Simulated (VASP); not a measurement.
Output of a VASP run:

### OUTCAR
```
 ion  position               nearest neighbor table
   1  0.000  0.000  0.000-   2 3.26   2 3.26   2 3.26   2 3.26   2 3.26   2 3.26
   2  0.500  0.500  0.500-   1 3.26   1 3.26   1 3.26   1 3.26   1 3.26   1 3.26
  LATTYP: Found a face centered cubic cell.
 ALAT       =     6.5118845148
 Subroutine PRICEL returns:
 Original cell was already a primitive cell.
 Subroutine GETGRP returns: Found 48 space group operations
The static configuration has the point symmetry O_h .
The dynamic configuration has the point symmetry O_h .
 Subroutine INISYM returns: Found 48 space group operations
 Subroutine IBZKPT returns following result:
 Found     20 irreducible k-points:

 Following reciprocal coordinates:
            Coordinates               Weight
  0.000000  0.000000  0.000000      1.000000
  0.142857  0.000000  0.000000      8.000000
  0.285714  0.000000  0.000000      8.000000
  0.428571  0.000000  0.000000      8.000000
  0.142857  0.142857  0.000000      6.000000
  0.285714  0.142857  0.000000     24.000000
  0.428571  0.142857  0.000000     24.000000
 -0.428571  0.142857  0.000000     24.000000
 -0.285714  0.142857  0.000000     24.000000
 -0.142857  0.142857  0.000000     12.000000
  0.285714  0.285714  0.000000      6.000000
  0.428571  0.285714  0.000000     24.000000
 -0.428571  0.285714  0.000000     24.000000
 -0.285714  0.285714  0.000000     12.000000
  0.428571  0.428571  0.000000      6.000000
 -0.428571  0.428571  0.000000     12.000000
  0.428571  0.285714  0.142857     24.000000
 -0.428571  0.285714  0.142857     48.000000
 -0.428571  0.428571  0.142857     24.000000
 -0.285714  0.428571  0.142857     24.000000
   k-points           NKPTS =     20   k-points in BZ     NKDIM =     20   number of bands    NBANDS=     12
   number of dos      NEDOS =    301   number of ions     NIONS =      2
   total plane-waves  NPLWV =  46656
   dimension x,y,z NGX =    36 NGY =   36 NGZ =   36
   dimension x,y,z NGXF=    72 NGYF=   72 NGZF=   72
   ions per type =               1   1
   PREC   = accura    normal or accurate (medium, high low for compatibility)
   ISTART =      0    job   : 0-new  1-cont  2-samecut
   ICHARG =      2    charge: 1-file 2-atom 10-const
   ISPIN  =      1    spin polarized calculation?
   LNONCOLLINEAR =      F non collinear calculations
   LSORBIT =      F    spin-orbit coupling
   INIWAV =      1    electr: 0-lowe 1-rand  2-diag
   ENCUT  =  520.0 eV  38.22 Ry    6.18 a.u.   8.56  8.56  8.56*2*pi/ulx,y,z
   NELM   =    100;   NELMIN=  2; NELMDL= -5     # of ELM steps
   EDIFF  = 0.1E-06   stopping-criterion for ELM
   LREAL  =      F    real-space projection
   NLSPLINE    = F    spline interpolate recip. space projectors
   LMAXMIX     =    4 max onsite mixed and CHGCAR
   VOSKOWN=      0    Vosko Wilk Nusair interpolation
   EDIFFG = 0.1E-05   stopping-criterion for IOM
   NSW    =      0    number of steps for IOM
   NBLOCK =      1;   KBLOCK =      1    inner block; outer block
   IBRION =     -1    ionic relax: 0-MD 1-quasi-New 2-CG
   NFREE  =      0    steps in history (QN), initial steepest desc. (CG)
   ISIF   =      2    stress and relaxation
   ISYM   =      2    0-nonsym 1-usesym 2-fastsym
   TEIN   =    0.0    initial temperature
   TEBEG  =    0.0;   TEEND  =   0.0 temperature during run
   SMASS  =  -3.00    Nose mass-parameter (am)
   PSTRESS=    0.0 pullay stress
   NELECT =      16.0000    total number of electrons
   EFERMI =   0.00;   METHOD = LEGACY
   ISMEAR =     0;   SIGMA  =   0.05  broadening in eV -4-tet -1-fermi 0-gaus
   IALGO  =     38    algorithm
   LDIAG  =      T    sub-space diagonalisation (order eigenvalues)
   IMIX   =      4    mixing-type and parameters
     AMIX     =   0.40;   BMIX     =  1.00
     AMIX_MAG =   1.60;   BMIX_MAG =  1.00
     AMIN     =   0.10
   GGA     = AM    functional components
   VOSKOWN =     0    Vosko Wilk Nusair interpolation
   LHFCALC =     F    Hartree Fock is set to
   LHFONE  =     F    Hartree Fock one center treatment
...
```

**OSZICAR**
```
       N       E                     dE             d eps       ncg     rms          rms(c)
DAV:   1     0.704458676684E+02    0.70446E+02   -0.69710E+03   488   0.115E+03
DAV:   2    -0.415037236916E+01   -0.74596E+02   -0.69554E+02   572   0.204E+02
DAV:   3    -0.816543265600E+01   -0.40151E+01   -0.39942E+01   664   0.443E+01
DAV:   4    -0.836872236280E+01   -0.20329E+00   -0.20308E+00   740   0.875E+00
DAV:   5    -0.837093336933E+01   -0.22110E-02   -0.22109E-02   632   0.101E+00    0.184E+01
DAV:   6    -0.828702366505E+01    0.83910E-01   -0.15271E-01   584   0.250E+00    0.109E+01
DAV:   7    -0.829002686372E+01   -0.30032E-02   -0.17779E-01   636   0.310E+00    0.792E-01
DAV:   8    -0.829014140058E+01   -0.11454E-03   -0.20930E-02   568   0.781E-01    0.262E-01
DAV:   9    -0.829051049330E+01   -0.36909E-03   -0.82219E-04   612   0.235E-01    0.902E-02
DAV:  10    -0.829070368245E+01   -0.19319E-03   -0.15853E-04   572   0.868E-02    0.253E-02
DAV:  11    -0.829073848506E+01   -0.34803E-04   -0.48253E-05   584   0.483E-02    0.165E-02
DAV:  12    -0.829073937528E+01   -0.89023E-06   -0.20891E-06   664   0.859E-03    0.268E-03
DAV:  13    -0.829073944847E+01   -0.73192E-07   -0.24493E-07   576   0.350E-03
   1 F= -.82907394E+01 E0= -.82907394E+01  d E =-.148342E-17
```

**OUTCAR**
```
------------------------ aborting loop because EDIFF is reached ----------------------------------------
  FORCE on cell =-STRESS in cart. coord.  units (eV):
  Direction    XX          YY          ZZ          XY          YZ          ZX
  --------------------------------------------------------------------------------------
  Total        1.0241789      1.0241789      1.0241789      0.0000000      0.0000000     -0.0000000
  in kB       23.7698440     23.7698440     23.7698440      0.0000000      0.0000000     -0.0000000
  external PRESSURE =      23.7698440 kB  Pullay stress =       0.0000000 kB
  volume of cell :       69.03
      direct lattice vectors                 reciprocal lattice vectors
     0.000000000  3.255942257  3.255942257    -0.153565377  0.153565377  0.153565377
     3.255942257  0.000000000  3.255942257     0.153565377 -0.153565377  0.153565377
     3.255942257  3.255942257  0.000000000     0.153565377  0.153565377 -0.153565377
 POSITION                                       TOTAL-FORCE (eV/Angst)
 -----------------------------------------------------------------------------------
      0.00000      0.00000      0.00000         0.000000      0.000000      0.000000
      3.25594      3.25594      3.25594         0.000000      0.000000     -0.000000
 -----------------------------------------------------------------------------------
    total drift:                                0.000000      0.000000      0.000000
  FREE ENERGIE OF THE ION-ELECTRON SYSTEM (eV)
  ---------------------------------------------------
  free  energy   TOTEN  =        -8.2907394485 eV

  energy  without entropy=       -8.2907394485  energy(sigma->0) =       -8.29073945
```
(Selected blocks of OUTCAR.)

File POSCAR:
```
SrTe
1
    0.0000000000     3.2559422574     3.2559422574
    3.2559422574     0.0000000000     3.2559422574
    3.2559422574     3.2559422574     0.0000000000
Sr Te
1 1
Direct
  1.0000000000   1.0000000000   1.0000000000
  0.5000000000   0.5000000000   0.5000000000
```

**Question.** Write an INCAR and KPOINTS that could have produced this output.

**Answer.** Several could match; the one computed here: the input of the run itself, AM05 GGA, plane waves, VASP's PBE PAW potentials (set 64).

### INCAR
```
SYSTEM=SrTe
PREC=Accurate; ENCUT=520; LREAL=.False.
LASPH=.True.
EDIFF=1E-7; NELM=100; ALGO=Normal
LMAXMIX=4
ISMEAR=0; SIGMA=0.05
GGA=AM
ISIF=2
LWAVE=.False.; LCHARG=.False.
```

File KPOINTS:
```
K-points
0
gamma
  7 7 7
```

POTCAR, in this order: Sr_sv Te (PBE.64 set). Program: vasp_std.

The compound is SrTe in the rock salt structure. This cell is one point of a volume scan, at 0.94 of the reference volume.
